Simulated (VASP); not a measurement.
All values below come from PBE GGA, VASP's PBE PAW potentials (set 64) (plane waves; VASP).

A VASP calculation is set up with these files.

### INCAR
```
! general
SYSTEM  =Mg2Ge
PREC    =Accurate
ENCUT   =400   ! plane-wave cut-off (eV)
LREAL   =.FALSE.   ! projection in real space or not
LASPH   =.TRUE.

! electronic loop
EDIFF   =1E-8
NELM    =100   ! most electronic steps
ALGO    =Normal   ! blocked Davidson
LMAXMIX =4   ! l cut-off of mixed one-centre charges

! smearing
ISMEAR  =0   ! Gaussian
SIGMA   =0.01

! functional
GGA     =PE   ! PBE

! ions
IBRION  =8
NSW     =1   ! most ionic steps

! output
LWAVE   =.FALSE.
LCHARG  =.FALSE.

! other
LEPSILON=.TRUE.
```

KPOINTS:
```
Automatic
0
Gamma
  11 11 11
```

**POSCAR**
```
Mg2Ge
1.0
  0.0000000000   3.2034967184   3.2034967184
  3.2034967184   0.0000000000   3.2034967184
  3.2034967184   3.2034967184   0.0000000000
Mg Ge
2 1
Cart
  1.6017483592   1.6017483592   1.6017483592
  4.8052450776   4.8052450776   4.8052450776
  3.2034967184   6.4069934368   3.2034967184
```

POTCAR, in this order: Mg Ge_d (PBE.64 set). Program: vasp_std.

The run wrote:

File OUTCAR:
```


 HEAD OF MICROSCOPIC STATIC DIELECTRIC TENSOR (INDEPENDENT PARTICLE, excluding Hartree and local field effects)
 ------------------------------------------------------
          18.823895     0.000000    -0.000000
           0.000000    18.823895     0.000000
          -0.000000     0.000000    18.823895
 ------------------------------------------------------

 MACROSCOPIC STATIC DIELECTRIC TENSOR (including local field effects in DFT)
 ------------------------------------------------------
          17.581304     0.000000     0.000000
           0.000000    17.581304    -0.000000
           0.000000     0.000000    17.581304
 ------------------------------------------------------

 PIEZOELECTRIC TENSOR (including local field effects)  for field in x, y, z        (e  Angst)
          XX          YY          ZZ          XY          YZ          ZX
  --------------------------------------------------------------------------------
  x     0.00000     0.00000     0.00000     0.00000     0.00000     0.00000
  y     0.00000     0.00000     0.00000     0.00000     0.00000     0.00000
  z     0.00000     0.00000     0.00000     0.00000     0.00000     0.00000

 PIEZOELECTRIC TENSOR (including local field effects)  for field in x, y, z        (C/m^2)
          XX          YY          ZZ          XY          YZ          ZX
  --------------------------------------------------------------------------------
  x     0.00000     0.00000     0.00000     0.00000     0.00000     0.00000
  y     0.00000     0.00000     0.00000     0.00000     0.00000     0.00000
  z     0.00000     0.00000     0.00000     0.00000     0.00000     0.00000

 BORN EFFECTIVE CHARGES (including local field effects) (in |e|, cummulative output)
 ---------------------------------------------------------------------------------
 ion    1
    1     1.83377    -0.00000     0.00000
    2     0.00000     1.83377    -0.00000
    3     0.00000     0.00000     1.83377
 ion    2
    1     1.83377    -0.00000     0.00000
    2     0.00000     1.83377    -0.00000
    3     0.00000     0.00000     1.83377
 ion    3
    1    -3.66754    -0.00000     0.00000
    2    -0.00000    -3.66754    -0.00000
    3     0.00000     0.00000    -3.66754

   1 f  =    7.508100 THz    47.174786 2PiTHz  250.443270 cm-1    31.050994 meV

   2 f  =    7.508100 THz    47.174786 2PiTHz  250.443270 cm-1    31.050994 meV

   3 f  =    7.508100 THz    47.174786 2PiTHz  250.443270 cm-1    31.050994 meV

   4 f  =    6.321539 THz    39.719400 2PiTHz  210.863837 cm-1    26.143772 meV

   5 f  =    6.321539 THz    39.719400 2PiTHz  210.863837 cm-1    26.143772 meV

   6 f  =    6.321539 THz    39.719400 2PiTHz  210.863837 cm-1    26.143772 meV

   7 f/i=    0.010518 THz     0.066086 2PiTHz    0.350840 cm-1     0.043499 meV

   8 f/i=    0.010518 THz     0.066086 2PiTHz    0.350840 cm-1     0.043499 meV

   9 f/i=    0.010518 THz     0.066086 2PiTHz    0.350840 cm-1     0.043499 meV

 MACROSCOPIC STATIC DIELECTRIC TENSOR IONIC CONTRIBUTION
 ------------------------------------------------------
           7.761337     0.000000     0.000000
          -0.000000     7.761337    -0.000000
          -0.000000    -0.000000     7.761337
 ------------------------------------------------------

 ELASTIC MODULI CONTR FROM IONIC RELAXATION (kBar)
 Direction    XX          YY          ZZ          XY          YZ          ZX
 --------------------------------------------------------------------------------
 XX          -0.0000      0.0000      0.0000      0.0000     -0.0000      0.0000
 YY           0.0000     -0.0000      0.0000      0.0000      0.0000     -0.0000
 ZZ           0.0000      0.0000     -0.0000     -0.0000      0.0000      0.0000
 XY           0.0000      0.0000     -0.0000    -12.6515      0.0000     -0.0000
 YZ          -0.0000      0.0000      0.0000      0.0000    -12.6515      0.0000
 ZX           0.0000     -0.0000      0.0000     -0.0000      0.0000    -12.6515
 --------------------------------------------------------------------------------

 PIEZOELECTRIC TENSOR IONIC CONTR  for field in x, y, z        (C/m^2)
          XX          YY          ZZ          XY          YZ          ZX
  --------------------------------------------------------------------------------
  x     0.00000     0.00000     0.00000    -0.00000    -0.00000    -0.00000
  y     0.00000    -0.00000     0.00000     0.00000     0.00000    -0.00000
  z    -0.00000     0.00000     0.00000     0.00000    -0.00000     0.00000
```
(Selected blocks of OUTCAR.)

The dielectric response may not be converged in the k-mesh; for small gaps it tends to come out too large.

The compound is Mg2Ge in the antifluorite structure. It was relaxed first.
